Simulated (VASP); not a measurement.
A convergence study with VASP on MgO (rock salt): one setting is varied, all else stays as given below, so the limit is that of these other settings.

```yaml
crystal:
  lattice:
    - [0.00000, 2.10500, 2.10500]
    - [2.10500, 0.00000, 2.10500]
    - [2.10500, 2.10500, 0.00000]
  atoms:
    - { symbol: Mg, position: [0.00000, 0.00000, 0.00000] }
    - { symbol: O, position: [0.50000, 0.50000, 0.50000] }
```

Computed with LDA (Ceperley-Alder, Perdew-Zunger), VASP's LDA PAW potentials (set 64) (plane waves; VASP). The tightest run used: 700 eV cut-off, 22×22×22 Γ-centred mesh, Gaussian smearing of 0.010 eV, potentials Mg O.

### Question
The settings run are 4×4×4 mesh; 6×6×6 mesh; 8×8×8 mesh; 10×10×10 mesh; 12×12×12 mesh; 14×14×14 mesh; 16×16×16 mesh; 18×18×18 mesh; 20×20×20 mesh; 22×22×22 mesh. From which on does the mean ε∞ stay within 0.1  of the tightest run?

### Answer
From 6×6×6 mesh on: it is off by 0.02 there and by no more than 0.1 in any finer run, while 4×4×4 mesh is off by 0.23.
| setting | mean ε∞ | highest Γ mode without LO–TO splitting, i.e. TO (cm⁻¹) | irreducible k-points | difference judged () |
|---|---|---|---|---|
| 4×4×4 mesh | 3.38 | 377.4 | 8 | 0.23 |
| 6×6×6 mesh | 3.17 | 378.4 | 16 | 0.02 |
| 8×8×8 mesh | 3.15 | 378.4 | 29 | 0.00 |
| 10×10×10 mesh | 3.15 | 378.4 | 47 | 0.00 |
| 12×12×12 mesh | 3.15 | 378.4 | 72 | 0.00 |
| 14×14×14 mesh | 3.15 | 378.4 | 104 | 0.00 |
| 16×16×16 mesh | 3.15 | 378.4 | 145 | 0.00 |
| 18×18×18 mesh | 3.15 | 378.4 | 195 | 0.00 |
| 20×20×20 mesh | 3.15 | 378.4 | 256 | 0.00 |
| 22×22×22 mesh | 3.15 | 378.4 | 328 | 0.00 |

Left out are rungs that failed or repeat a setting and relaxations that didn't move; long series are thinned to 24 rows.

The compound is MgO in the rock salt structure. The cell was not relaxed at this level.
